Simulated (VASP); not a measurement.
# BCNHCl: constrained RPA: how the levels kept from screening move one pair's Coulomb integrals

BCNHCl, molecule in box, 5 atoms in the cell. PBE, constrained RPA for the effective Coulomb interaction; PAW potentials N_GW, C_GW, B_GW, Cl_GW, H_GW (PBE set).

Room added around the molecule (Å): 8; Target states: HOMO and LUMO; Empty bands asked for: 364; Cutoff of the response function (eV): 80.

## Input

INCAR.step1:
```
ENCUT = 420
PREC = Accurate
ISMEAR = -1
SIGMA = 0.02
LASPH = T
EDIFF = 1E-7
GGA = PE
ALGO = Normal
NELM = 150
LWAVE = T
LCHARG = F
```

INCAR.step2, as INCAR.step1 but for:
```
- NELM = 150
+ NELM = 40
+ NELMIN = 12
+ NBANDS = 374
+ LOPTICS = T
```

INCAR.step3:
```
ENCUT = 420
PREC = Accurate
ISMEAR = -1
SIGMA = 0.02
LASPH = T
GGA = PE
ALGO = CRPA
NBANDS = 376
ENCUTGW = 80
PRECFOCK = Fast
LOCALIZED_BASIS = BLOCH
LWAVE = F
LCHARG = F
NTARGET_STATES = 10 11
```

INCAR.step4, as INCAR.step3 but for:
```
+ NCRPA_BANDS = 10 11
```

INCAR.step5 to INCAR.step6 change the same tag again: NCRPA_BANDS = 9 10 11 12, 8 9 10 11 12 13.

KPOINTS:
```
k-points
0
Gamma
  1 1 1
```

POSCAR:
```
BHCNCl
1.0
   10.6500000000      0.0000000000      0.0000000000
    0.0000000000     10.9400000000      0.0000000000
    0.0000000000      0.0000000000     10.3900000000
N C B Cl H
1 1 1 1 1
Direct
    0.6243051700      0.3654204700      0.6152261800
    0.5736197100      0.4367367500      0.5522810400
    0.5088309800      0.5336837300      0.4697497600
    0.3756948300      0.4948811700      0.3847738200
    0.5493004700      0.6345795300      0.4638883600
```

Commands (each step's output is kept before the next begins):
```
cat potpaw_PBE.64/N_GW/POTCAR potpaw_PBE.64/C_GW/POTCAR potpaw_PBE.64/B_GW/POTCAR potpaw_PBE.64/Cl_GW/POTCAR potpaw_PBE.64/H_GW/POTCAR > POTCAR
cp INCAR.step1 INCAR
mpirun -np 4 vasp_std > vasp.out
cp INCAR.step2 INCAR
mpirun -np 4 vasp_std > vasp.out
cp INCAR.step3 INCAR
mpirun -np 4 vasp_std > vasp.out
rm WFULL*.tmp
cp INCAR.step4 INCAR
mpirun -np 4 vasp_std > vasp.out
rm WFULL*.tmp
cp INCAR.step5 INCAR
mpirun -np 4 vasp_std > vasp.out
rm WFULL*.tmp
cp INCAR.step6 INCAR
mpirun -np 4 vasp_std > vasp.out
```

## Result

- Smallest screened Coulomb mean in the table (eV): 7.16
- Largest (eV): 7.27

The same integrals with different levels kept from screening:

| Transitions left out of the screening | Number of target states | Screened Coulomb mean (eV) | Screened exchange between states (eV) | Bare exchange between states (eV) |
|---|---|---|---|---|
| nothing | 2 | 7.16 | 0.13 | 0.17 |
| HOMO and LUMO (bands 10 to 11) | 2 | 7.17 | 0.14 | 0.17 |
| HOMO-1 to LUMO+1 (bands 9 to 12) | 2 | 7.18 | 0.14 | 0.17 |
| HOMO-2 to LUMO+2 (bands 8 to 13) | 2 | 7.27 | 0.14 | 0.17 |

Target levels:

| Band | Energy (eV) | Occupation |
|---|---|---|
| 10 | -7.85 | 1.00 |
| 11 | -3.76 | 0.00 |

VASP 6.6.1 took 206 s on 4 cores (Intel Xeon Platinum 8375C @ 2.90GHz (Ice Lake)), a shared host.
